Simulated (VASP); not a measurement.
These are PBEsol GGA, VASP's PBE PAW potentials (set 64) (plane waves; VASP) values and carry that method's errors.

VASP ran on this input.

**INCAR**
```
SYSTEM = TlBr
PREC = Accurate; ENCUT = 480; LREAL = .FALSE.
LASPH = .TRUE.
EDIFF = 1E-6; NELM = 100; ALGO = Normal
LMAXMIX = 4
ISMEAR = 0; SIGMA = 0.05
GGA = PS
IBRION = 2; NSW = 60; ISIF = 3
EDIFFG = -0.01
LWAVE = .FALSE.; LCHARG = .FALSE.
```

### POSCAR
```
TlBr
1.0
  3.9900000000   0.0000000000   0.0000000000
  0.0000000000   3.9900000000   0.0000000000
  0.0000000000   0.0000000000   3.9900000000
Tl Br
1 1
Cart
  0.0000000000   0.0000000000   0.0000000000
  1.9950000000   1.9950000000   1.9950000000
```

KPOINTS:
```
Automatic mesh
0
Gamma
6 6 6
0 0 0
```

POTCAR, in this order: Tl_d Br (PBE.64 set). Program: vasp_std.

What VASP printed:

### OUTCAR
```
 ion  position               nearest neighbor table
   1  0.000  0.000  0.000-   2 3.46   2 3.46   2 3.46   2 3.46   2 3.46   2 3.46   2 3.46   2 3.46
  LATTYP: Found a simple cubic cell.
 ALAT       =     3.9900000000
 Subroutine PRICEL returns:
 Original cell was already a primitive cell.
 Subroutine GETGRP returns: Found 48 space group operations
The static configuration has the point symmetry O_h .
The dynamic configuration has the point symmetry O_h .
 Subroutine INISYM returns: Found 48 space group operations
 Subroutine IBZKPT returns following result:
 Found     20 irreducible k-points:

 Following reciprocal coordinates:
            Coordinates               Weight
  0.000000  0.000000  0.000000      1.000000
  0.166667  0.000000  0.000000      6.000000
  0.333333  0.000000  0.000000      6.000000
  0.500000  0.000000  0.000000      3.000000
  0.166667  0.166667  0.000000     12.000000
  0.333333  0.166667  0.000000     24.000000
  0.500000  0.166667  0.000000     12.000000
  0.333333  0.333333  0.000000     12.000000
  0.500000  0.333333  0.000000     12.000000
  0.500000  0.500000  0.000000      3.000000
  0.166667  0.166667  0.166667      8.000000
  0.333333  0.166667  0.166667     24.000000
  0.500000  0.166667  0.166667     12.000000
  0.333333  0.333333  0.166667     24.000000
  0.500000  0.333333  0.166667     24.000000
  0.500000  0.500000  0.166667      6.000000
  0.333333  0.333333  0.333333      8.000000
  0.500000  0.333333  0.333333     12.000000
  0.500000  0.500000  0.333333      6.000000
  0.500000  0.500000  0.500000      1.000000
   k-points           NKPTS =     20   k-points in BZ     NKDIM =     20   number of bands    NBANDS=     14
   number of dos      NEDOS =    301   number of ions     NIONS =      2
   total plane-waves  NPLWV =  27000
   dimension x,y,z NGX =    30 NGY =   30 NGZ =   30
   dimension x,y,z NGXF=    60 NGYF=   60 NGZF=   60
...
```

**OSZICAR**
```
       N       E                     dE             d eps       ncg     rms          rms(c)
DAV:   1     0.939264257764E+02    0.93926E+02   -0.95457E+03   592   0.116E+03
DAV:   2    -0.240093242027E+01   -0.96327E+02   -0.93534E+02   710   0.245E+02
DAV:   3    -0.623723353556E+01   -0.38363E+01   -0.38290E+01   608   0.432E+01
DAV:   4    -0.625791665059E+01   -0.20683E-01   -0.20682E-01   656   0.388E+00
DAV:   5    -0.625811195764E+01   -0.19531E-03   -0.19531E-03   632   0.364E-01    0.281E+00
DAV:   6    -0.603924670112E+01    0.21887E+00   -0.39278E-01   628   0.361E+00    0.160E+00
DAV:   7    -0.601641773500E+01    0.22829E-01   -0.11655E-01   578   0.172E+00    0.852E-01
DAV:   8    -0.601584576623E+01    0.57197E-03   -0.14467E-02   602   0.895E-01    0.144E-01
DAV:   9    -0.601565131221E+01    0.19445E-03   -0.12070E-03   658   0.209E-01    0.659E-02
DAV:  10    -0.601572884191E+01   -0.77530E-04   -0.18315E-04   572   0.811E-02    0.178E-02
DAV:  11    -0.601572483653E+01    0.40054E-05   -0.18690E-05   620   0.312E-02    0.470E-03
DAV:  12    -0.601572521514E+01   -0.37861E-06   -0.15135E-06   520   0.895E-03
   1 F= -.60157252E+01 E0= -.60157252E+01  d E =-.601573E+01
       N       E                     dE             d eps       ncg     rms          rms(c)
DAV:   1    -0.631300400539E+01   -0.29728E+00   -0.53734E+00   560   0.194E+01    0.294E+00
DAV:   2    -0.606522539469E+01    0.24778E+00   -0.51610E-01   560   0.579E+00    0.959E-01
DAV:   3    -0.603047522089E+01    0.34750E-01   -0.13401E-01   560   0.296E+00    0.651E-01
DAV:   4    -0.602983574072E+01    0.63948E-03   -0.29837E-03   566   0.417E-01    0.819E-02
DAV:   5    -0.602977821289E+01    0.57528E-04   -0.44837E-04   590   0.166E-01    0.497E-02
DAV:   6    -0.602977938186E+01   -0.11690E-05   -0.17198E-05   584   0.334E-02    0.120E-02
DAV:   7    -0.602977906617E+01    0.31570E-06   -0.68292E-07   298   0.569E-03
   2 F= -.60297791E+01 E0= -.60297791E+01  d E =-.140539E-01
       N       E                     dE             d eps       ncg     rms          rms(c)
DAV:   1    -0.608789063636E+01   -0.58111E-01   -0.10769E+00   560   0.877E+00    0.133E+00
DAV:   2    -0.603882731258E+01    0.49063E-01   -0.99150E-02   560   0.254E+00    0.436E-01
DAV:   3    -0.603169720249E+01    0.71301E-02   -0.27060E-02   560   0.134E+00    0.311E-01
DAV:   4    -0.603157921543E+01    0.11799E-03   -0.61893E-04   566   0.191E-01    0.325E-02
DAV:   5    -0.603156197274E+01    0.17243E-04   -0.13081E-04   590   0.903E-02    0.206E-02
DAV:   6    -0.603156131519E+01    0.65755E-06   -0.44482E-06   572   0.181E-02
   3 F= -.60315613E+01 E0= -.60315613E+01  d E =-.158361E-01
```

OUTCAR:
```
------------------------ aborting loop because EDIFF is reached ----------------------------------------
  FORCE on cell =-STRESS in cart. coord.  units (eV):
  Direction    XX          YY          ZZ          XY          YZ          ZX
  --------------------------------------------------------------------------------------
  Total       -0.0131220     -0.0131220     -0.0131220      0.0000000     -0.0000000      0.0000000
  in kB       -0.3500702     -0.3500702     -0.3500702      0.0000000     -0.0000000      0.0000000
  external PRESSURE =      -0.3500702 kB  Pullay stress =       0.0000000 kB
  volume of cell :       60.06
      direct lattice vectors                 reciprocal lattice vectors
     3.916079486  0.000000000 -0.000000000     0.255357432  0.000000000  0.000000000
    -0.000000000  3.916079486  0.000000000    -0.000000000  0.255357432 -0.000000000
    -0.000000000  0.000000000  3.916079486     0.000000000  0.000000000  0.255357432
  FREE ENERGIE OF THE ION-ELECTRON SYSTEM (eV)
  ---------------------------------------------------
  free  energy   TOTEN  =        -6.0315613152 eV

  energy  without entropy=       -6.0315613152  energy(sigma->0) =       -6.03156132

 reached required accuracy - stopping structural energy minimisation
```
(Selected blocks of OUTCAR.)

CONTCAR:
```
TlBr
   1.00000000000000
     3.9160794862663186    0.0000000000000000   -0.0000000000000000
    -0.0000000000000000    3.9160794862663186    0.0000000000000000
    -0.0000000000000000    0.0000000000000000    3.9160794862663186
  Tl              Br
     1     1
Direct
     0.0000000000000000    0.0000000000000000    0.0000000000000000
     0.5000000000000000    0.5000000000000000    0.5000000000000000
```

**OUTCAR**
```
 val. band max:        2.7919979206   @ k =   0.5000   0.0000   0.0000

 cond. band min:       4.3873888463   @ k =   0.5000   0.0000   0.0000


 Fermi energy:         3.0327826722

 k-point     1 :       0.0000    0.0000    0.0000
  band No.  band energies     occupation
      1     -11.2693      2.00000
      2      -7.3813      2.00000
      3      -7.3813      2.00000
      4      -7.1748      2.00000
      5      -7.1748      2.00000
      6      -7.1748      2.00000
      7      -2.0491      2.00000
      8       1.2521      2.00000
      9       1.2521      2.00000
     10       1.2521      2.00000
     11       9.5148      0.00000
     12       9.5148      0.00000
     13      10.1236      0.00000
     14      10.1236      0.00000

 k-point     2 :       0.1667    0.0000    0.0000
  band No.  band energies     occupation
      1     -11.2026      2.00000
      2      -7.3781      2.00000
      3      -7.3430      2.00000
      4      -7.1936      2.00000
      5      -7.1936      2.00000
      6      -7.1731      2.00000
      7      -2.3345      2.00000
      8       1.3819      2.00000
      9       1.3819      2.00000
     10       1.4453      2.00000
     11       7.9498      0.00000
     12       9.6823      0.00000
     13       9.6925      0.00000
     14       9.6925      0.00000

 k-point     3 :       0.3333    0.0000    0.0000
  band No.  band energies     occupation
      1     -11.0614      2.00000
      2      -7.3714      2.00000
      3      -7.2702      2.00000
      4      -7.2309      2.00000
      5      -7.2309      2.00000
      6      -7.1697      2.00000
      7      -2.8688      2.00000
      8       1.6650      2.00000
      9       1.6650      2.00000
     10       2.0807      2.00000
     11       5.7045      0.00000
     12       8.8590      0.00000
     13       8.8590      0.00000
     14      10.1279      0.00000

 k-point     4 :       0.5000    0.0000    0.0000
  band No.  band energies     occupation
...
```

Energy and stress use the plane-wave basis of the starting cell. Unless said otherwise, spin-orbit coupling is left out, though it shifts the bands of the heavy elements here.

The compound is TlBr in the CsCl type structure. This run relaxes it. Symmetry was kept, so distortions that lower it aren't found.
